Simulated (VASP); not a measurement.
Set up this calculation in VASP 6.6.1, as the native input.

| Item | Value |
| --- | --- |
| Task | relaxation of the atoms |
| Functional | PBE |
| Dispersion | D3(BJ) |
| Potentials or basis | VASP PAW PBE potentials, release 64 (Si, N, C, H) |
| Cutoff | 400 eV |
| k mesh | 1 × 1 × 1 |
| Occupations | gaussian, width 0.01 eV |
| Spin | no spin polarisation |
| Atoms held fixed (from 0) | [0] |
| Further INCAR settings | ALGO = Normal; EDIFF = 1e-07; ISYM = 0; IBRION = 2; EDIFFG = -0.03; NSW = 120 |

The structure of SiNC2H9 lies in POSCAR:

```
SiH9C2N
1.0
   14.9492078395      0.0000000000      0.0000000000
    0.0000000000     15.4492078395      0.0000000000
    0.0000000000      0.0000000000     15.9492078395
Si N C H
1 1 2 9
Selective dynamics
Direct
    0.5511172046      0.4544175043      0.5785591112  F F F
    0.5089717300      0.5016035894      0.4892844728  T T T
    0.5118697926      0.5939277405      0.4769950950  T T T
    0.4381464192      0.4614693922      0.4419738776  T T T
    0.6362201004      0.4983280686      0.5938555771  T T T
    0.4950173073      0.4618057852      0.6542913236  T T T
    0.5615241079      0.3628115810      0.5576754583  T T T
    0.5685080682      0.6210905926      0.5106679992  T T T
    0.4506545424      0.6257151097      0.4992658042  T T T
    0.5193724567      0.6085053577      0.4102162982  T T T
    0.4408434641      0.3916498712      0.4499653173  T T T
    0.4458592480      0.4765784667      0.3753302690  T T T
    0.3718955586      0.4841702957      0.4619193966  T T T
```

These files were run (other wordings do the same):

INCAR

```
  PREC = Accurate
  ENCUT = 400
  EDIFF = 1E-7
  ISMEAR = 0
  SIGMA = 0.01
  LREAL = False
  LASPH = True
  NELM = 80
  ALGO = Normal
  ISIF = 2
  LWAVE = False
  LCHARG = False
  GGA = PE
  IVDW = 12
  IBRION = 2
  NSW = 120
  EDIFFG = -0.03
  ISYM = 0
```

KPOINTS

```
Automatic mesh
0
Gamma
  1 1 1
```

Potentials or basis: VASP PAW PBE potentials, release 64 (Si, N, C, H).

The run is started by

```console
$ cat potpaw_PBE.64/Si/POTCAR potpaw_PBE.64/N/POTCAR potpaw_PBE.64/C/POTCAR potpaw_PBE.64/H/POTCAR > POTCAR
$ mpirun -np 1 vasp_gam > vasp.out
```

Results of the run:

| Property | Result |
| --- | --- |
| Energy gained by relaxing | 5.0 meV/atom |
| Ionic steps | 16 |
| Gap between the frontier levels | 4.38 eV |
| Dispersion energy per atom | -0.020 eV |

Run time: 42 min on 1 thread of Intel(R) Xeon(R) Platinum 8488C (Sapphire Rapids) (shared host), peak memory 1.7 GiB.
